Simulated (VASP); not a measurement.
A convergence study with VASP on Ho (hcp): one setting is varied, all else stays as given below, so the limit is that of these other settings.

```
CELL_PARAMETERS angstrom
      1.79000    -3.10037     0.00000
      1.79000     3.10037     0.00000
      0.00000     0.00000     5.62000
ATOMIC_POSITIONS crystal
  Ho 0.33333 0.66667 0.25000
  Ho 0.66667 0.33333 0.75000
```

The numbers are results of PBE GGA, VASP's PBE PAW potentials (set 64) (plane waves; VASP 6.6.1), not measurements. The tightest run used: 550 eV cut-off, 17×17×9 Monkhorst-Pack mesh, first-order Methfessel-Paxton smearing of 0.10 eV, potentials Ho_3.

Monkhorst-Pack meshes with even in-plane divisions miss Γ and break the hexagonal symmetry, so they leave more distinct k-points and can cost more than the next odd mesh.

The 4f electrons are frozen in the core of the lanthanide potential, so 4f levels and their magnetism are missing.

The reference is 17×17×9 mesh, which took about 3 core-minutes. The timings are rough (shared machines, no repeats); factors under 2 mean little.

Task: Of the settings 1×1×1 mesh; 2×2×1 mesh; 3×3×2 mesh; 4×4×2 mesh; 5×5×3 mesh; 6×6×3 mesh; 7×7×4 mesh; 8×8×4 mesh; 9×9×5 mesh; 10×10×5 mesh; 11×11×6 mesh; 12×12×6 mesh; 13×13×7 mesh; 14×14×8 mesh; 15×15×8 mesh; 16×16×9 mesh; 17×17×9 mesh, which is the lowest that keeps the difference from the reference in the stress, largest component (GPa) within 0.5 from there on, and what does it cost?

Result: 8×8×4 mesh; its cost over the reference is about 1/4.
| setting | difference in the stress, largest component (GPa) | cost over the reference |
|---|---|---|
| 1×1×1 mesh | 58.65 | about 1/30 |
| 2×2×1 mesh | 16.93 | about 1/20 |
| 3×3×2 mesh | 1.57 | about 1/20 |
| 4×4×2 mesh | 0.91 | about 1/10 |
| 5×5×3 mesh | 0.69 | about 1/9 |
| 6×6×3 mesh | 0.55 | about 1/6 |
| 7×7×4 mesh | 0.73 | about 1/9 |
| 8×8×4 mesh | 0.40 | about 1/4 |
| 9×9×5 mesh | 0.26 | about 1/5 |
| 10×10×5 mesh | 0.28 | about 1/2 |
| 11×11×6 mesh | 0.30 | about 1/4 |
| 12×12×6 mesh | 0.25 | within a factor of 2 |
| 13×13×7 mesh | 0.15 | about 1/2 |
| 14×14×8 mesh | 0.10 | within a factor of 2 |
| 15×15×8 mesh | 0.11 | within a factor of 2 |
| 16×16×9 mesh | 0.00 | about 2 times |
| 17×17×9 mesh | 0.00 | reference |

Left out are rungs that failed or repeat a setting and relaxations that didn't move; long series are thinned to 24 rows.

The crystal is elemental Ho, a metal, in the hcp structure. The cell was not relaxed at this level.
